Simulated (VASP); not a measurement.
VASP runs on SiSn share one base input (PBE GGA, plane waves, VASP's PBE PAW potentials (set 64)) and change the settings named in each case.

**POSCAR**
```
SiSn
1
    4.7092350000     0.0000000000     0.0000000000
   -2.3546180000     4.0783170000     0.0000000000
    0.0000000000     0.0000000000    14.0000000000
Sn Si
1 1
Direct
  0.6666670000   0.3333330000   0.5000000000
  0.3333330000   0.6666670000   0.5000000000
```

### KPOINTS
```
Automatic mesh
0
G
  4 4 1
```

### INCAR
```
! general
SYSTEM  = SiSn
PREC    = Accurate
ENCUT   = 300
LREAL   = .FALSE.
LASPH   = .TRUE.

! electronic loop
EDIFF   = 1E-6
NELM    = 100
ALGO    = Normal
LMAXMIX = 4

! smearing
ISMEAR  = -1
SIGMA   = 0.1

! functional
GGA     = PE

! ions
ISIF    = 2

! output
LWAVE   = .FALSE.
LCHARG  = .FALSE.
```

POTCAR, in this order: Sn_d Si (PBE.64 set). Program: vasp_std.

```csv
change,E (eV/atom),−TS (eV)
base run,-3.6676,-0.0445
GGA = PS,___,___
"GGA_COMPAT = .FALSE., LNONCOLLINEAR = .TRUE., LSORBIT = .TRUE., MAGMOM = 0.0 0.0 0.0 0.0 0.0 0.0, program vasp_ncl",___,___
KPOINTS 5×5×1 Γ-centred mesh,-3.6674,-0.0513
```

Question: What belongs in the gaps?

Answer: 
- GGA = PS, E (eV/atom): -3.8920
- GGA = PS, −TS (eV): -0.0467
- GGA_COMPAT = .FALSE., LNONCOLLINEAR = .TRUE., LSORBIT = .TRUE., MAGMOM = 0.0 0.0 0.0 0.0 0.0 0.0, program vasp_ncl, E (eV/atom): -3.6952
- GGA_COMPAT = .FALSE., LNONCOLLINEAR = .TRUE., LSORBIT = .TRUE., MAGMOM = 0.0 0.0 0.0 0.0 0.0 0.0, program vasp_ncl, −TS (eV): -0.0443

Energies of different potentials or functionals have different zeros.  The cell holds a wide vacuum, so values per volume refer to the whole cell. Unless said otherwise, spin-orbit coupling is left out, though it shifts the bands of the heavy elements here.

The cell is a sheet with vacuum, built from a generated structure.
